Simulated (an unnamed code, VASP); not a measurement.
**One calculation of ZrB, two programs**

File INCAR:

```
  PREC = Accurate
  ENCUT = 520
  EDIFF = 1E-7
  ISMEAR = -1
  SIGMA = 0.05
  LREAL = F
  LASPH = T
  NELM = 60
  ALGO = Normal
  ISIF = 2
  LWAVE = F
  LCHARG = F
  GGA = PS
  NBANDS = 14
```

File KPOINTS:

```
regular mesh
0
Gamma
  10 10 10
```

POSCAR

```
ZrB
1.0
    0.0000000000      2.3555956139      2.3555956139
    2.3555956139      0.0000000000      2.3555956139
    2.3555956139      2.3555956139      0.0000000000
Zr B
1 1
Direct
    0.0000000000      0.0000000000      0.0000000000
    0.5000000000      0.5000000000      0.5000000000
```

Contents of input.yaml:

```yaml
crystal:
  lattice:
    - [0.0, 2.3555956139, 2.3555956139]
    - [2.3555956139, 0.0, 2.3555956139]
    - [2.3555956139, 2.3555956139, 0.0]
  atoms:
    - { symbol: Zr, position: [0.0, 0.0, 0.0] }
    - { symbol: B, position: [0.5, 0.5, 0.5] }
hamiltonian:
  xc: pbesol
  pseudopotentials: { kind: paw }
kpoints:
  mp_grid: { grid: [10, 10, 10] }
scf:
  occupations: { method: fermi_dirac, width: 0.05 }
output:
  forces: true
  stress: true
  eigenvalues: true
```

Change from the starting cell: volume scaled by 1.04.

Alike in both runs: task single point; functional PBEsol; k mesh 10 × 10 × 10; occupations fermi-dirac, width 0.05 eV; no spin polarisation.

|  | VASP | unnamed code |
| --- | --- | --- |
| version | VASP 6.6.1 | unnamed code |
| potentials or method | VASP PAW PBE potentials, release 64 (Zr_sv, B) | unnamed-code PAW |
| plane-wave cutoff (eV) | 520 | 420 |
| valence electrons in the cell | 15 | 15 |

|  | VASP | unnamed code | unnamed code less VASP |
| --- | --- | --- | --- |
| gap on the k mesh at the Fermi level (eV) | none | none | - |
| pressure (GPa) | 19.4 | 19.1 | -0.27 |

A gap of «none» marks a metal or a gap that the smearing closes.

Caveats: the PAW data sets were made with another functional, which shifts forces and pressure a little (VASP); the PAW data sets come from PBE, with cores solved anew for the run's functional, which leaves a small shift of forces and pressure (unnamed code).

How long it took:

- unnamed code: 1.3 s of wall time on 1 thread of an Intel Xeon at 2.3 GHz, started by `dft run input.yaml --threads 1 --pin off --max-ram 3584MiB --backend cpu --events-out ev --progress --plain --runs-dir out`.

Each run was timed once on a shared host, so it is rough. A time includes anything else that the run computed. The unnamed code was a development build.
